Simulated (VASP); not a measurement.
Input:

```
BaTiO3
1.0
    3.83936     0.00000     0.00000
    0.00000     3.83936     0.00000
    0.00000     0.00000     3.83968
Ba Ti O
1 1 3
Direct
  0.00000   0.00000   0.99306
  0.50000   0.50000   0.49372
  0.50000   0.50000   0.99235
  0.00000   0.50000   0.49243
  0.50000   0.00000   0.49243
```

The numbers are results of LDA (Ceperley-Alder, Perdew-Zunger), VASP's LDA PAW potentials (set 64) (plane waves; VASP), not measurements. Settings: 620 eV cut-off, 6×6×6 Γ-centred mesh, Gaussian smearing of 0.050 eV, potentials Ba_sv Ti_sv O.

Energy and stress use the plane-wave basis of the starting cell.

The ions, cell shape and volume at an external pressure of 30.0 GPa are relaxed. Give the cell that the relaxation ends in.

```
BaTiO3
1.0
    3.79760     0.00000     0.00000
    0.00000     3.79760     0.00000
    0.00000     0.00000     3.79766
Ba Ti O
1 1 3
Direct
  0.00000   0.00000   0.99301
  0.50000   0.50000   0.49344
  0.50000   0.50000   0.99267
  0.00000   0.50000   0.49244
  0.50000   0.00000   0.49244
```
Space group Pm-3m (221), at a tolerance of 0.03 Å.

How do energy and volume change from the first to the last step?

The energy (σ→0) changes by +56.6 meV/atom and the volume by -3.2 %, in 6 ionic steps.

The compound is BaTiO3 perovskite, first set up as the tetragonal phase; in the cells here the tetragonal distortion has all but vanished. This run relaxes it under an external pressure of 30 GPa. Symmetry was kept, so distortions that lower it aren't found.
